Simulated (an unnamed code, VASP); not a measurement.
# Ta (211): VASP beside the unnamed code, part 2 of 3

One calculation is typed for both programs; each brings its own data sets. How far apart do they land? Of the first pair: The structure shown is the start of the unnamed-code relaxation below; VASP solves that cell, so the two are compared at the walk's first step.

VASP 6.6.1 and the unnamed code.

So far: Set-up; the unnamed code: relaxation, LDA.

### 3. VASP: single point, LDA, start cell, pair 1

Level of this step: LDA; plane waves and PAW (Ta_pv) (VASP).

The same cell, functional (in two slightly different forms), mesh and smearing now go to VASP, with its own data sets.

Lines of VASP's logs that name or quote its potential files are left out.

File INCAR:

```
SYSTEM = Ta
PREC = Accurate
ENCUT = 400
EDIFF = 1E-06
NELM = 120
ISMEAR = 1
SIGMA = 0.1
LREAL = .FALSE.
ALGO = Normal
GGA = PW92
NBANDS = 68
LASPH = .TRUE.
LORBIT = 11
LWAVE = .FALSE.
LCHARG = .FALSE.
ISIF = 2
LDIPOL = .TRUE.
IDIPOL = 3
DIPOL = 0.5 0.5 0.5
LVHAR = .TRUE.
GGA_COMPAT = .FALSE.
NELMDL = -8
KPAR = 2
```

File POSCAR:

```
Ta
1.0
    2.8170207957      0.0000000000      0.0000000000
    0.0000000000      4.6001756961      0.0000000000
    0.0000000000      0.0000000000     27.9516070442
Ta
10
Direct
    0.6666667150      0.5000000165      0.2862089463
    0.3333333937      0.0000000165      0.3337180572
    0.0000000362      0.5000000165      0.3812272040
    0.6666667150      0.0000000165      0.4287363149
    0.3333333937      0.5000000165      0.4762454258
    0.0000000362      0.0000000165      0.5237545725
    0.6666667150      0.5000000165      0.5712636835
    0.3333333937      0.0000000165      0.6187727944
    0.0000000362      0.5000000165      0.6662819411
    0.6666667150      0.0000000165      0.7137910521
```

File KPOINTS:

```
Automatic mesh
0
Gamma
12 8 1
0 0 0
```

The projector-augmented-wave data sets are Ta_pv (LDA family, release 64).

The run is started by

```console
> mpirun -np 2 vasp_std
```

Numbers of over 12 decimals in the logs are rounded to 6 here.

The program printed:

```text
[banner, memory and clock lines left out]
running    2 mpi-ranks, on    1 nodes
 distrk:  each k-point on    1 cores,    2 groups
 distr:  one band on    1 cores,    1 groups

 POSCAR found type information on POSCAR Ta
 POSCAR found :  1 types and      10 ions
|                                                                             |
|               ----> ADVICE to this user running VASP <----                  |
|                                                                             |
|     You enforced a specific xc type in the INCAR file but a different       |
|     [... a line on the potential file left out ...]
|     I HOPE YOU KNOW WHAT YOU ARE DOING!                                     |
|                                                                             |

 LDA part: xc-table for (Slater(with rela. corr.)+PW92), standard interpolation
 POSCAR, INCAR and KPOINTS ok, starting setup
 FFT: planning ... GRIDC
 FFT: planning ... GRID_SOFT
 FFT: planning ... GRID
 WAVECAR not read
 entering main loop
       N       E                     dE             d eps       ncg     rms          rms(c)
DAV:   1     0.921127123949E+03    0.92113E+03   -0.56457E+04  5928   0.124E+03
DAV:   2    -0.875884638231E+02   -0.10087E+04   -0.98289E+03  5484   0.387E+02
DAV:   3    -0.131366928742E+03   -0.43778E+02   -0.41493E+02  6076   0.706E+01
DAV:   4    -0.133328970748E+03   -0.19620E+01   -0.19288E+01  6432   0.130E+01
DAV:   5    -0.133404581758E+03   -0.75611E-01   -0.75304E-01  6664   0.218E+00
DAV:   6    -0.133407507266E+03   -0.29255E-02   -0.29161E-02  6536   0.393E-01
DAV:   7    -0.133407704432E+03   -0.19717E-03   -0.19678E-03  6640   0.813E-02
DAV:   8    -0.133407717886E+03   -0.13454E-04   -0.13432E-04  5800   0.173E-02    0.441E+01
DAV:   9    -0.187653257794E+03   -0.54246E+02   -0.29638E+02  7188   0.719E+01    0.350E+01
DAV:  10    -0.149723339731E+03    0.37930E+02   -0.87553E+02  7268   0.556E+01    0.311E+01
DAV:  11    -0.134074947337E+03    0.15648E+02   -0.17250E+02  6140   0.321E+01    0.140E+01
DAV:  12    -0.125216451288E+03    0.88585E+01   -0.34647E+01  6424   0.165E+01    0.782E+00
DAV:  13    -0.124267387886E+03    0.94906E+00   -0.37788E+00  6400   0.696E+00    0.602E+00
DAV:  14    -0.123986611595E+03    0.28078E+00   -0.38569E-01  6368   0.219E+00    0.538E+00
[...]
DAV:  27    -0.122987737905E+03   -0.53918E-04   -0.30128E-05  4792   0.152E-02    0.548E-03
DAV:  28    -0.122987792134E+03   -0.54230E-04   -0.12251E-05  4384   0.868E-03    0.607E-03
DAV:  29    -0.122987837988E+03   -0.45854E-04   -0.58870E-06  4256   0.543E-03    0.471E-03
DAV:  30    -0.122987869015E+03   -0.31026E-04   -0.25631E-06  3904   0.554E-03    0.140E-03
DAV:  31    -0.122987889954E+03   -0.20939E-04   -0.12383E-06  3664   0.298E-03    0.861E-04
DAV:  32    -0.122987897556E+03   -0.76019E-05   -0.40550E-07  3344   0.131E-03    0.711E-04
DAV:  33    -0.122987899799E+03   -0.22433E-05   -0.14582E-07  3192   0.924E-04    0.179E-04
DAV:  34    -0.122987900344E+03   -0.54490E-06   -0.58522E-08  2980   0.422E-04
   1 F= -.12298790E+03 E0= -.12298802E+03  d E =0.373628E-03
```

Parts of OUTCAR (step 3):

```text
ion  position               nearest neighbor table
   1  0.667  0.500  0.286-   2 2.82   2 2.82   3 2.82   2 3.25   2 3.25   3 3.25
   2  0.333  0.000  0.334-   1 2.82   1 2.82   4 2.82   3 2.82   3 2.82   1 3.25   1 3.25   3 3.25
                             3 3.25   4 3.25
   3  0.000  0.500  0.381-   5 2.82   4 2.82   4 2.82   1 2.82   2 2.82   2 2.82   5 3.25   4 3.25
                             4 3.25   2 3.25   2 3.25   1 3.25
   4  0.667  0.000  0.429-   3 2.82   3 2.82   5 2.82   5 2.82   6 2.82   2 2.82   5 3.25   5 3.25
                             3 3.25   3 3.25   6 3.25   2 3.25
   5  0.333  0.500  0.476-   3 2.82   4 2.82   4 2.82   7 2.82   6 2.82   6 2.82   3 3.25   4 3.25
                             4 3.25   6 3.25   6 3.25   7 3.25
   6  0.000  0.000  0.524-   8 2.82   7 2.82   7 2.82   4 2.82   5 2.82   5 2.82   8 3.25   7 3.25
                             7 3.25   5 3.25   5 3.25   4 3.25
   7  0.667  0.500  0.571-   8 2.82   8 2.82   6 2.82   6 2.82   9 2.82   5 2.82   8 3.25   8 3.25
                             6 3.25   6 3.25   9 3.25   5 3.25
   8  0.333  0.000  0.619-   6 2.82   7 2.82   7 2.82  10 2.82   9 2.82   9 2.82   6 3.25   7 3.25
                             7 3.25   9 3.25   9 3.25  10 3.25
   9  0.000  0.500  0.666-  10 2.82  10 2.82   7 2.82   8 2.82   8 2.82  10 3.25  10 3.25   8 3.25
                             8 3.25   7 3.25
  10  0.667  0.000  0.714-   9 2.82   9 2.82   8 2.82   9 3.25   9 3.25   8 3.25

  LATTYP: Found a simple orthorhombic cell.
 ALAT       =     2.8170207957
 B/A-ratio  =     1.6329931618
 C/A-ratio  =     9.9223999648

 Subroutine GETGRP returns: Found  4 space group operations
 (whereof  2 operations were pure point group operations)

The static configuration has the point symmetry C_1h.
 The point group associated with its full space group is C_2h.

 Found     35 irreducible k-points:

   k-points           NKPTS =     35   k-points in BZ     NKDIM =     35   number of bands    NBANDS=     68

   dimension x,y,z NGX =    18 NGY =   30 NGZ =  192
   dimension x,y,z NGXF=    36 NGYF=   60 NGZF=  384

   ENCUT  =  400.0 eV  29.40 Ry    5.42 a.u.   4.59  7.50 45.58*2*pi/ulx,y,z

   NELECT =     110.0000    total number of electrons

 k-points in reciprocal lattice and weights: Automatic mesh
   0.00000000  0.00000000  0.00000000       0.010
   0.08333333  0.00000000  0.00000000       0.021
   0.16666667  0.00000000  0.00000000       0.021
   0.25000000  0.00000000  0.00000000       0.021
   0.33333333  0.00000000  0.00000000       0.021
   0.41666667  0.00000000  0.00000000       0.021
   0.50000000  0.00000000  0.00000000       0.010
   0.00000000  0.12500000  0.00000000       0.021
   0.08333333  0.12500000  0.00000000       0.042
[...]
0.41666667  0.50000000  0.00000000       0.021
   0.50000000  0.50000000  0.00000000       0.010

 dipolmoment           0.000000      0.000000      0.000002 electrons x Angstroem

 average (electrostatic) potential at core
       1 -42.1102       2 -41.6214       3 -41.4598       4 -41.3479       5 -41.3121
       6 -41.3121       7 -41.3479       8 -41.4598       9 -41.6214      10 -42.1102

 E-fermi :   0.7791

 k-point     1 :       0.0000    0.0000    0.0000
  band No.  band energies     occupation
    ...
     50       0.0140      2.00000
     51       0.1714      2.00000
     52       0.3566      2.00000
     53       0.4844      2.00025
     54       0.6606      2.07040
     55       0.8185      0.38733
     56       1.0398     -0.00142
     57       1.0654     -0.00039
     58       1.0817     -0.00016
     59       1.2736     -0.00000
    ...

 k-point     2 :       0.0833    0.0000    0.0000
  band No.  band energies     occupation
    ...
     50      -0.1254      2.00000
     51       0.2829      2.00000
     52       0.4393      2.00002
     53       0.4971      2.00049
     54       0.6187      2.04571
     55       0.9762     -0.01753
     56       0.9979     -0.00833
     57       1.0336     -0.00189
     58       1.0822     -0.00016
     59       1.2818     -0.00000
    ...

 k-point     3 :       0.1667    0.0000    0.0000
  band No.  band energies     occupation
    ...
     50       0.0146      2.00000
     51       0.1661      2.00000
     52       0.2436      2.00000
     53       0.5664      2.01038
     54       0.7663      1.21423
     55       0.8294      0.25613
     56       0.9440     -0.04164
     57       1.0765     -0.00022
     58       1.1446     -0.00000
     59       1.2242     -0.00000
    ...

  Total       -8.1793610     -6.8984086     -5.0251764      0.0000000      0.0000000     -1.1116182
  in kB      -36.1791789    -30.5132344    -22.2275011      0.0000000      0.0000000     -4.9169406
  external PRESSURE =     -29.6399715 kB  Pullay stress =       0.0000000 kB

  energy-cutoff  :      400.00
  volume of cell :      362.22
      direct lattice vectors                 reciprocal lattice vectors
     2.817020796  0.000000000  0.000000000     0.354984955  0.000000000  0.000000000
     0.000000000  4.600175696  0.000000000     0.000000000  0.217383001  0.000000000
     0.000000000  0.000000000 27.951607044     0.000000000  0.000000000  0.035776118

 POSITION                                       TOTAL-FORCE (eV/Angst)
 -----------------------------------------------------------------------------------
      1.87801      2.30009      8.00000         0.292160      0.000000      1.268434
      0.93901      0.00000      9.32796        -0.297934      0.000000     -0.504054
      0.00000      2.30009     10.65591         0.038155      0.000000     -0.848897
      1.87801      0.00000     11.98387        -0.006089      0.000000      0.037213
      0.93901      2.30009     13.31182         0.121390      0.000000     -0.047862
      0.00000      0.00000     14.63978        -0.121390      0.000000      0.047862
      1.87801      2.30009     15.96774         0.006089      0.000000     -0.037213
      0.93901      0.00000     17.29569        -0.038155      0.000000      0.848897
      0.00000      2.30009     18.62365         0.297934      0.000000      0.504054
      1.87801      0.00000     19.95161        -0.292160      0.000000     -1.268434
 -----------------------------------------------------------------------------------
    total drift:                               -0.000032     -0.000186      0.000319

  FREE ENERGIE OF THE ION-ELECTRON SYSTEM (eV)
  ---------------------------------------------------
  free  energy   TOTEN  =      -122.9879003440 eV

  energy  without entropy=     -122.9882739715  energy(sigma->0) =     -122.98802489

 vacuum level on the upper side and lower side of the slab         4.781         4.781

 total charge
# of ion       s       p       d       tot
------------------------------------------
    1        0.396   6.045   2.439   8.880
    2        0.381   6.141   2.454   8.977
    3        0.379   6.181   2.463   9.024
    4        0.383   6.172   2.493   9.048
    5        0.381   6.175   2.490   9.046
    6        0.381   6.175   2.490   9.046
    7        0.383   6.172   2.493   9.048
    8        0.379   6.181   2.463   9.024
    9        0.381   6.141   2.454   8.977
   10        0.396   6.045   2.439   8.880
--------------------------------------------------
tot          3.840  61.429  24.680  89.949

[... 3 further parts left out ...]
```

### 4. Differences

Known differences besides the potentials themselves: the data sets hold 130 valence electrons in the unnamed code (on its default PAW (the set named soft_2) files) and 110 in VASP; the cutoff is 420 eV in the unnamed code and 400 eV in VASP; VASP's log shows a relativistic correction to its local exchange, the unnamed code's none. Total energies have different zeros and are not compared.

Forces (eV/Å; atoms numbered as in POSCAR):

```
atom        unnamed x, y, z           VASP x, y, z
 Ta1    0.294, 0.000, 1.293    0.292, 0.000, 1.268
 Ta2  -0.303, 0.000, -0.477  -0.298, 0.000, -0.504
 Ta3   0.039, 0.000, -0.837   0.038, 0.000, -0.849
 Ta4   -0.007, 0.000, 0.035   -0.006, 0.000, 0.037
 Ta5   0.121, 0.000, -0.055   0.121, 0.000, -0.048
 Ta6   -0.121, 0.000, 0.055   -0.121, 0.000, 0.048
 Ta7   0.007, 0.000, -0.035   0.006, 0.000, -0.037
 Ta8   -0.039, 0.000, 0.837   -0.038, 0.000, 0.849
 Ta9    0.303, 0.000, 0.477    0.298, 0.000, 0.504
Ta10  -0.294, 0.000, -1.293  -0.292, 0.000, -1.268
```

The forces differ by 10 meV/Å r.m.s., which is 2.4 % of the r.m.s. force of 0.430 eV/Å (both taken over all components). Where the cell holds vacuum, a pressure given here is an average over it and none of the material.

### 5. The unnamed code: relaxation, LDA

This run makes the geometry at which the two programs are then compared.

The structure compared here is the end of the unnamed-code relaxation.

This is the run of step 2 again, met here at its other cell.

### 6. VASP: single point, LDA, relaxed atoms in a fixed cell, pair 2

The same cell, functional (in two slightly different forms), mesh and smearing now go to VASP, with its own data sets.

INCAR is that of step 3.

File POSCAR:

```
Ta
1.0
    2.8170207957      0.0000000000      0.0000000000
    0.0000000000      4.6001756961      0.0000000000
    0.0000000000      0.0000000000     27.9516070442
Ta
10
Direct
    0.7372697870      0.5000000000      0.2926068332
    0.3254479802      1.0000000000      0.3324350978
    0.0164112241      0.5000000000      0.3819329204
    0.6694180580      1.0000000000      0.4286858853
    0.3333324089      0.5000000000      0.4762454502
    0.9999990756      1.0000000000      0.5237545732
    0.6639134266      0.5000000000      0.5713141381
    0.3169202604      1.0000000000      0.6180671029
    0.0078835044      0.5000000000      0.6675649256
    0.5960616976      1.0000000000      0.7073931902
```

KPOINTS is that of step 3.

The run is started by

```console
> mpirun -np 2 vasp_std
```

The program printed:

```text
[banner, memory and clock lines left out]
running    2 mpi-ranks, on    1 nodes
[...]
[... a notice as in an earlier step ...]

 LDA part: xc-table for (Slater(with rela. corr.)+PW92), standard interpolation
 POSCAR, INCAR and KPOINTS ok, starting setup
[...]
entering main loop
       N       E                     dE             d eps       ncg     rms          rms(c)
DAV:   1     0.926848602556E+03    0.92685E+03   -0.56596E+04  5920   0.124E+03
DAV:   2    -0.871400078581E+02   -0.10140E+04   -0.98801E+03  5480   0.388E+02
DAV:   3    -0.130715310850E+03   -0.43575E+02   -0.41225E+02  6084   0.708E+01
DAV:   4    -0.132632113135E+03   -0.19168E+01   -0.18855E+01  6456   0.129E+01
[...]
DAV:  32    -0.123279135884E+03   -0.67773E-05   -0.54050E-07  3396   0.206E-03    0.557E-04
DAV:  33    -0.123279138061E+03   -0.21765E-05   -0.11583E-07  3144   0.631E-04    0.333E-04
DAV:  34    -0.123279138694E+03   -0.63326E-06   -0.51674E-08  2904   0.562E-04
   1 F= -.12327914E+03 E0= -.12327844E+03  d E =-.209015E-02
```

Hardware: 2 MPI ranks of Intel Xeon Platinum 8375C at 2.90GHz (Ice Lake), shared host.

Parts of OUTCAR (step 6):

```text
  Total       -4.4089667     -4.0549815      0.7115561      0.0000000      0.0000000     -0.0502044
  in kB      -19.5018650    -17.9361079      3.1473751      0.0000000      0.0000000     -0.2220654
  external PRESSURE =     -11.4301993 kB  Pullay stress =       0.0000000 kB

 POSITION                                       TOTAL-FORCE (eV/Angst)
 -----------------------------------------------------------------------------------
      2.07690      2.30009      8.17883        -0.005444      0.000000     -0.038355
      0.91679      0.00000      9.29210         0.011529      0.000000     -0.018739
      0.04623      2.30009     10.67564        -0.000368      0.000000      0.003799
      1.88576      0.00000     11.98246         0.000481      0.000000     -0.009291
      0.93900      2.30009     13.31183         0.006592      0.000000     -0.135710
      2.81702      0.00000     14.63978        -0.006592      0.000000      0.135710
      1.87026      2.30009     15.96915        -0.000481      0.000000      0.009291
      0.89277      0.00000     17.27597         0.000368      0.000000     -0.003799
      0.02221      2.30009     18.65951        -0.011529      0.000000      0.018739
      1.67912      0.00000     19.77278         0.005444      0.000000      0.038355
 -----------------------------------------------------------------------------------
    total drift:                                0.000000      0.000000      0.000003

  FREE ENERGIE OF THE ION-ELECTRON SYSTEM (eV)
  ---------------------------------------------------
  free  energy   TOTEN  =      -123.2791386942 eV

  energy  without entropy=     -123.2770485436  energy(sigma->0) =     -123.27844198

[... 2 parts as in an earlier step ...]

[... 1 further part left out ...]
[key lines of the parts left out:]
E-fermi :   0.6564
```

### 7. Side by side

What differs besides the data sets and the points named for the pairs above, as far as they apply: the data sets hold 130 valence electrons in the unnamed code (on its default PAW (the set named soft_2) files) and 110 in VASP. Total energies have different zeros and are not compared.

Compared:

```
                                   quantity  unnamed  VASP  difference
 work function, lower of the two faces (eV)    4.26  4.25        0.00
work function, higher of the two faces (eV)    4.26  4.25        0.00
```

Forces (eV/Å; atoms numbered as in POSCAR):

```
atom        unnamed x, y, z           VASP x, y, z
 Ta1    0.000, 0.000, 0.002  -0.005, 0.000, -0.038
 Ta2   0.002, 0.000, -0.004   0.012, 0.000, -0.019
 Ta3    0.002, 0.000, 0.005    0.000, 0.000, 0.004
 Ta4   0.000, 0.000, -0.005   0.000, 0.000, -0.009
 Ta5   0.006, 0.000, -0.142   0.007, 0.000, -0.136
 Ta6   -0.006, 0.000, 0.142   -0.007, 0.000, 0.136
 Ta7    0.000, 0.000, 0.005    0.000, 0.000, 0.009
 Ta8  -0.002, 0.000, -0.005   0.000, 0.000, -0.004
 Ta9   -0.002, 0.000, 0.004   -0.012, 0.000, 0.019
Ta10   0.000, 0.000, -0.002    0.005, 0.000, 0.038
```

The forces differ by 12 meV/Å r.m.s., which is 31.4 % of the r.m.s. force of 0.037 eV/Å (both taken over all components). Where the cell holds vacuum, a pressure given here is an average over it and none of the material.

[end of part 2 of 3]

[Lines on the potential files, build, host, timing and source positions are cut from VASP's logs without a mark.]

[Logs are printed without paths, hosts, clocks, repeated set-up lines and the standing remarks that a program may print on its own settings, such as how far it seeks lower states.]

[Hosts, paths, dates, database ids (printed as entryN), source tags and the programs' standing remarks are cut or masked in the printed files.]

[VASP runs that did not converge can be left out without a line of their own.]
